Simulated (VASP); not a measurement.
# Core-hole spectrum of Mg3BiSb

What does the core hole do to the absorption edge in Mg3BiSb? The cell has space group P3m1, a computed entry that need not be the common form of this compound. The start is a computed cell from the Materials Project.

Main program and level: VASP 6.6.1; LDA; plane waves and PAW (Bi_d, Sb, Mg), in the first sound run; inputs show where later runs differ.

### 1. The host crystal

The structure is trigonal, space group P3m1 (No. 156). Conventional cell: a = 4.664 Å, b = 4.664 Å, c = 7.360 Å, α = 90.00°, β = 90.00°, γ = 120.00°. Nearest to Bi lie 7 Mg at 2.92 to 3.16 Å. Nearest to Sb lie 7 Mg at 2.88 to 3.14 Å. Mg has 3 Sb at 3.14 Å and 3 Bi at 3.16 Å nearest. Nearest to Mg lie 3 Sb at 2.88 Å and 1 Bi at 3.05 Å. Nearest to Mg lie 3 Bi at 2.92 Å and 1 Sb at 2.95 Å. Farther neighbours are not listed.

As a file:

```cif
data_structure
_symmetry_space_group_name_H-M 'P3m1'
_symmetry_Int_Tables_number 156
_cell_length_a 4.6643
_cell_length_b 4.6643
_cell_length_c 7.3603
_cell_angle_alpha 90.000
_cell_angle_beta 90.000
_cell_angle_gamma 120.000
_cell_volume 138.68
loop_
_atom_site_label
_atom_site_type_symbol
_atom_site_symmetry_multiplicity
_atom_site_Wyckoff_symbol
_atom_site_fract_x
_atom_site_fract_y
_atom_site_fract_z
_atom_site_occupancy
Bi1 Bi 1 b 0.33333 0.66667 0.77965 1
Sb1 Sb 1 c 0.66667 0.33333 0.22507 1
Mg1 Mg 1 a 0.00000 0.00000 0.00449 1
Mg2 Mg 1 b 0.33333 0.66667 0.36494 1
Mg3 Mg 1 c 0.66667 0.33333 0.62586 1
```

### 2. Relaxation

The atoms are relaxed first inside the given cell, which is kept (ISIF = 2), since core levels depend on the positions.

INCAR reads:

```
SYSTEM = Mg3BiSb
PREC = Accurate
ENCUT = 400
EDIFF = 1E-06
NELM = 100
ISMEAR = 0
SIGMA = 0.05
LREAL = .FALSE.
ALGO = Normal
GGA = CA
NBANDS = 19
LWAVE = .FALSE.
LCHARG = .FALSE.
KPAR = 8
IBRION = 2
NSW = 60
ISIF = 2
EDIFFG = -0.01
```

POSCAR reads:

```
Mg3BiSb
1.0
    4.6643404625      0.0000000000      0.0000000000
   -2.3321702313      4.0394373324      0.0000000000
    0.0000000000      0.0000000000      7.3603450000
Bi Sb Mg
1 1 3
Direct
    0.3333333300      0.6666666700      0.7796450000
    0.6666666700      0.3333333300      0.2250700000
    0.0000000000      0.0000000000      0.0044930000
    0.3333333300      0.6666666700      0.3649360000
    0.6666666700      0.3333333300      0.6258560000
```

KPOINTS reads:

```
Automatic mesh
0
Gamma
6 6 3
0 0 0
```

Potentials, in the order of the species: Bi_d, Sb and Mg (PBE family, release 64).

Started as:

```sh
$ mpirun -np 8 vasp_std
```

The program printed:

```text
[banner, memory and clock lines left out]
running    8 mpi-ranks, on    1 nodes
 distrk:  each k-point on    1 cores,    8 groups
 distr:  one band on    1 cores,    1 groups

 POSCAR found type information on POSCAR BiSbMg
 POSCAR found :  3 types and       5 ions
|                                                                             |
|           W    W    AA    RRRRR   N    N  II  N    N   GGGG   !!!           |
|           W    W   A  A   R    R  NN   N  II  NN   N  G    G  !!!           |
|           W    W  A    A  R    R  N N  N  II  N N  N  G       !!!           |
|           W WW W  AAAAAA  RRRRR   N  N N  II  N  N N  G  GGG   !            |
|           WW  WW  A    A  R   R   N   NN  II  N   NN  G    G                |
|           W    W  A    A  R    R  N    N  II  N    N   GGGG   !!!           |
|                                                                             |
|     For optimal performance we recommend to set                             |
|       NCORE = 2 up to number-of-cores-per-socket                            |
|     NCORE specifies how many cores store one orbital (NPAR=cpu/NCORE).      |
|     This setting can greatly improve the performance of VASP for DFT.       |
|     The default, NCORE=1 might be grossly inefficient on modern             |
|     multi-core architectures or massively parallel machines. Do your        |
|     Unfortunately you need to use the default for GW and RPA                |
|     calculations (for HF NCORE is supported but not extensively tested      |
|     yet).                                                                   |
|                                                                             |

|                                                                             |
|               ----> ADVICE to this user running VASP <----                  |
|                                                                             |
|     You enforced a specific xc type in the INCAR file but a different       |
|     [... a line on the potential file left out ...]
|     I HOPE YOU KNOW WHAT YOU ARE DOING!                                     |
|                                                                             |

 LDA part: xc-table for (Slater(with rela. corr.)+CA(PZ))
 , standard interpolation
 POSCAR, INCAR and KPOINTS ok, starting setup
 FFT: planning ... GRIDC
 FFT: planning ... GRID_SOFT
 FFT: planning ... GRID
 WAVECAR not read
 entering main loop
       N       E                     dE             d eps       ncg     rms          rms(c)
DAV:   1     0.156301544712E+03    0.15630E+03   -0.99223E+03   646   0.976E+02
DAV:   2    -0.399136332567E+01   -0.16029E+03   -0.15705E+03   707   0.255E+02
DAV:   3    -0.166724182394E+02   -0.12681E+02   -0.12465E+02   838   0.836E+01
DAV:   4    -0.169835680370E+02   -0.31115E+00   -0.31104E+00   899   0.153E+01
DAV:   5    -0.169873650029E+02   -0.37970E-02   -0.37968E-02   867   0.137E+00    0.386E+00
DAV:   6    -0.164431707434E+02    0.54419E+00   -0.74061E-01   718   0.310E+00    0.203E+00
DAV:   7    -0.163111448008E+02    0.13203E+00   -0.47740E-01   743   0.326E+00    0.794E-01
DAV:   8    -0.163068041518E+02    0.43406E-02   -0.20403E-02   759   0.105E+00    0.418E-01
DAV:   9    -0.163065642923E+02    0.23986E-03   -0.25190E-03   758   0.236E-01    0.732E-02
DAV:  10    -0.163064923969E+02    0.71895E-04   -0.37696E-04   745   0.988E-02    0.248E-02
DAV:  11    -0.163064894286E+02    0.29683E-05   -0.67464E-05   764   0.395E-02    0.143E-02
DAV:  12    -0.163064891201E+02    0.30849E-06   -0.83011E-06   797   0.222E-02
   1 F= -.16306489E+02 E0= -.16306120E+02  d E =-.163065E+02
 curvature:   0.00 expect dE= 0.000E+00 dE for cont linesearch  0.000E+00
 trial: gam= 0.00000 g(F)=  0.106E-02 g(S)=  0.000E+00 ort = 0.000E+00 (trialstep = 0.100E+01)
 search vector abs. value=  0.106E-02
 bond charge predicted
       N       E                     dE             d eps       ncg     rms          rms(c)
DAV:   1    -0.163069858080E+02   -0.49638E-03   -0.21568E-01   709   0.245E+00    0.321E-02
DAV:   2    -0.163074271385E+02   -0.44133E-03   -0.47655E-03   847   0.510E-01    0.124E-02
DAV:   3    -0.163074253316E+02    0.18070E-05   -0.54240E-05   828   0.559E-02    0.711E-03
DAV:   4    -0.163074248878E+02    0.44378E-06   -0.58124E-06   759   0.178E-02
   2 F= -.16307425E+02 E0= -.16307034E+02  d E =-.935768E-03
[...]
3 F= -.16308484E+02 E0= -.16308056E+02  d E =-.199490E-02
[...]
4 F= -.16308208E+02 E0= -.16307724E+02  d E =-.171861E-02
[...]
5 F= -.16308756E+02 E0= -.16308301E+02  d E =-.226652E-02
[...]
6 F= -.16308804E+02 E0= -.16308343E+02  d E =-.481625E-04
 trial-energy change:   -0.000048  1 .order   -0.000047   -0.000055   -0.000039
 step:   5.8767(harm=  5.8767)  dis= 0.00504  next Energy=   -16.308853 (dE=-0.971E-04)
 bond charge predicted
       N       E                     dE             d eps       ncg     rms          rms(c)
DAV:   1    -0.163088557537E+02   -0.52443E-04   -0.14102E-03   655   0.207E-01    0.826E-03
DAV:   2    -0.163088591964E+02   -0.34427E-05   -0.38262E-05   764   0.436E-02    0.441E-03
DAV:   3    -0.163088592694E+02   -0.73039E-07   -0.14318E-06   600   0.870E-03
   7 F= -.16308859E+02 E0= -.16308382E+02  d E =-.103627E-03
 curvature:  -3.02 expect dE=-0.891E-06 dE for cont linesearch -0.688E-07
 trial: gam=-0.01545 g(F)=  0.295E-06 g(S)=  0.000E+00 ort = 0.880E-06 (trialstep = 0.250E+01)
 search vector abs. value=  0.276E-06
 reached required accuracy - stopping structural energy minimisation
```

The job ended after 40 s (8 MPI ranks of Intel Xeon Platinum 8375C at 2.90GHz (Ice Lake), shared host; peak memory 1.7 GiB; 5.1 min of CPU time).

Lines that name or quote the potential files are left out of all logs, and their timing lines are given in words.

Parts of OUTCAR (step 2):

```text
ion  position               nearest neighbor table
   1  0.333  0.667  0.780-   5 2.92   5 2.92   5 2.92   4 3.05   3 3.16   3 3.16   3 3.16
   2  0.667  0.333  0.225-   4 2.88   4 2.88   4 2.88   5 2.95   3 3.14   3 3.14   3 3.14
   3  0.000  0.000  0.004-   2 3.14   2 3.14   2 3.14   1 3.16   1 3.16   1 3.16
   4  0.333  0.667  0.365-   2 2.88   2 2.88   2 2.88   1 3.05   5 3.31   5 3.31   5 3.31
   5  0.667  0.333  0.626-   1 2.92   1 2.92   1 2.92   2 2.95   4 3.31   4 3.31   4 3.31

  LATTYP: Found a hexagonal cell.
 ALAT       =     4.6643404625
 C/A-ratio  =     1.5780033767

 Subroutine GETGRP returns: Found  6 space group operations
 (whereof  6 operations were pure point group operations)

The static configuration has the point symmetry C_3v.

 Found     17 irreducible k-points:

   k-points           NKPTS =     17   k-points in BZ     NKDIM =     17   number of bands    NBANDS=     19

   dimension x,y,z NGX =    30 NGY =   30 NGZ =   48
   dimension x,y,z NGXF=    60 NGYF=   60 NGZF=   96

   ENCUT  =  400.0 eV  29.40 Ry    5.42 a.u.   7.61  7.61 12.00*2*pi/ulx,y,z

   NELECT =      26.0000    total number of electrons

 k-points in reciprocal lattice and weights: Automatic mesh
   0.00000000  0.00000000  0.00000000       0.009
   0.16666667  0.00000000  0.00000000       0.056
   0.33333333  0.00000000  0.00000000       0.056
   0.50000000  0.00000000  0.00000000       0.028
   0.16666667  0.16666667  0.00000000       0.056
   0.33333333  0.16666667  0.00000000       0.111
   0.33333333  0.33333333  0.00000000       0.019
   0.00000000  0.00000000  0.33333333       0.019
   0.16666667  0.00000000  0.33333333       0.056
[...]
-0.16666667  0.50000000  0.33333333       0.111
   0.33333333  0.33333333  0.33333333       0.037

 average (electrostatic) potential at core
       1-105.8232       2 -87.4270       3 -38.0879       4 -37.4687       5 -37.3850

 E-fermi :   4.0554

 k-point     1 :       0.0000    0.0000    0.0000
  band No.  band energies     occupation
    ...
      9       3.0037      2.00000
     10       3.0037      2.00000
     11       3.7818      2.00000
     12       3.7818      2.00000
     13       4.0553      1.00154
     14       4.3464      0.00000
     15       4.9763      0.00000
     16       7.0873      0.00000
     17       7.0873      0.00000
     18       7.9434      0.00000
    ...

 k-point     2 :       0.1667    0.0000    0.0000
  band No.  band energies     occupation
    ...
      9       1.6015      2.00000
     10       2.2523      2.00000
     11       2.5806      2.00000
     12       3.7248      2.00000
     13       3.8362      2.00000
     14       5.5586      0.00000
     15       5.7453      0.00000
     16       6.8039      0.00000
     17       7.3019      0.00000
     18       7.3739      0.00000
    ...

 k-point     3 :       0.3333    0.0000    0.0000
  band No.  band energies     occupation
    ...
      9       0.2662      2.00000
     10       0.9313      2.00000
     11       2.0491      2.00000
     12       2.8726      2.00000
     13       3.4294      2.00000
     14       4.6625      0.00000
     15       5.9031      0.00000
     16       6.4862      0.00000
     17       7.0643      0.00000
     18       8.0353      0.00000
    ...

  Total       -2.4084243     -2.4084243     -2.1407196      0.0000000      0.0000000      0.0000000
  in kB      -27.8249441    -27.8249441    -24.7321043      0.0000000      0.0000000      0.0000000
  external PRESSURE =     -26.7939975 kB  Pullay stress =       0.0000000 kB

  energy-cutoff  :      400.00
  volume of cell :      138.68
      direct lattice vectors                 reciprocal lattice vectors
     4.664340463  0.000000000  0.000000000     0.214392583  0.123779616  0.000000000
    -2.332170231  4.039437332  0.000000000     0.000000000  0.247559231  0.000000000
     0.000000000  0.000000000  7.360345000     0.000000000  0.000000000  0.135863197

 POSITION                                       TOTAL-FORCE (eV/Angst)
 -----------------------------------------------------------------------------------
     -0.00000      2.69296      5.71503         0.000000      0.000000      0.000666
      2.33217      1.34648      1.67523        -0.000000     -0.000000      0.001632
      4.66434      0.00000      0.03254        -0.000000     -0.000000     -0.000016
     -0.00000      2.69296      2.67973        -0.000000     -0.000000     -0.001591
      2.33217      1.34648      4.61816        -0.000000     -0.000000     -0.000691
 -----------------------------------------------------------------------------------
    total drift:                                0.000021     -0.000012      0.001861

  FREE ENERGIE OF THE ION-ELECTRON SYSTEM (eV)
  ---------------------------------------------------
  free  energy   TOTEN  =       -16.3088592694 eV

  energy  without entropy=      -16.3079041067  energy(sigma->0) =      -16.30838169

 reached required accuracy - stopping structural energy minimisation

[... 3 further parts left out ...]
```

CONTCAR:

```
Mg3BiSb
   1.00000000000000
     4.6643404625000002    0.0000000000000000    0.0000000000000000
    -2.3321702313000001    4.0394373324000004    0.0000000000000000
     0.0000000000000000    0.0000000000000000    7.3603449999999997
  Bi              Sb              Mg
     1     1     3
Direct
     0.3333333300000021    0.6666666699999979    0.7764624620257013
     0.6666666699999979    0.3333333300000021    0.2276015587385032
     1.0000000000000000    0.0000000000000000    0.0044207812667287
     0.3333333300000021    0.6666666699999979    0.3640768459460736
     0.6666666699999979    0.3333333300000021    0.6274383520229934
```

The PAW data sets were made with PBE, though LDA sets exist; this is a small mismatch. The run keeps the 6 symmetry operations of its start, so it cannot find a distortion of lower symmetry.

The steps of the relaxation:

| step | energy less that of the first step (eV) | largest force (eV/Å) |
| --- | --- | --- |
| 1 | 0.0000 | 0.1128 |
| 2 | -0.0009 | 0.0827 |
| 3 | -0.0020 | 0.0371 |
| 4 | -0.0017 | 0.0612 |
| 5 | -0.0023 | 0.0194 |
| 6 | -0.0023 | 0.0145 |
| 7 | -0.0024 | 0.0016 |

The atoms that moved most (Å):

| atom | dx | dy | dz | length |
| --- | --- | --- | --- | --- |
| Bi1 | 0.000 | 0.000 | -0.023 | 0.023 |
| Sb2 | 0.000 | 0.000 | 0.019 | 0.019 |
| Mg5 | 0.000 | 0.000 | 0.012 | 0.012 |
| Mg4 | 0.000 | 0.000 | -0.006 | 0.006 |

The relaxed structure:

```
Bi Sb Mg
1.0
     4.66434    0.00000    0.00000
    -2.33217    4.03944    0.00000
     0.00000    0.00000    7.36034
Bi Sb Mg
1 1 3
Direct
  0.33333 0.66667 0.77646
  0.66667 0.33333 0.22760
  0.00000 0.00000 0.00442
  0.33333 0.66667 0.36408
  0.66667 0.33333 0.62744
```

This step gave:

```yaml
free_energy_toten: -16.31 eV
energy_at_zero_smearing: -16.31 eV
fermi_energy: 4.055 eV
pressure: -2.679 GPa
```

At LDA, with these data sets, the largest force is down to 0.0016 eV/Å.

(Continued in part 2 of 4.)

[Lines on the potential files, build, host, timing and source positions are cut from VASP's logs without a mark.]

[Logs are printed without paths, hosts, clocks, repeated set-up lines and the standing remarks that a program may print on its own settings, such as how far it seeks lower states.]

[Hosts, paths, dates, database ids (printed as entryN), source tags and the programs' standing remarks are cut or masked in the printed files.]
